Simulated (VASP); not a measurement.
A cell of Zn (hcp) near equilibrium:

```
Zn
1.0
    1.32394    -2.29314     0.00000
    1.32394     2.29314     0.00000
    0.00000     0.00000     4.65815
Zn
2
Direct
  0.33333   0.66667   0.25000
  0.66667   0.33333   0.75000
```

Calculation: r2SCAN meta-GGA, VASP's PBE PAW potentials (set 64) (plane waves; VASP).

| run | ΔE (meV/atom) | σxx | σyy | σzz | largest shear component, with its sign (GPa) | largest force (eV/Å) |
|---|---|---|---|---|---|---|
| as it is | 0.0 | 0.99 | 0.99 | 0.09 | 0.00 | 0.000 |
| after one change | 5.5 | 1.66 | 5.12 | 2.54 | 0.00 | 0.013 |
Stress is in GPa, positive when the cell is compressed.

Problem. What was changed between the two runs?
(A) atom 1 (Zn) moved by -0.150 Å along z
(B) uniaxial strain of -2.0 % along y
(C) isotropic strain of +4.0 %
(D) biaxial strain of -1.0 % in the xz plane

Solution. B, uniaxial strain of -2.0 % along y

The compound is Zn in the hcp structure.
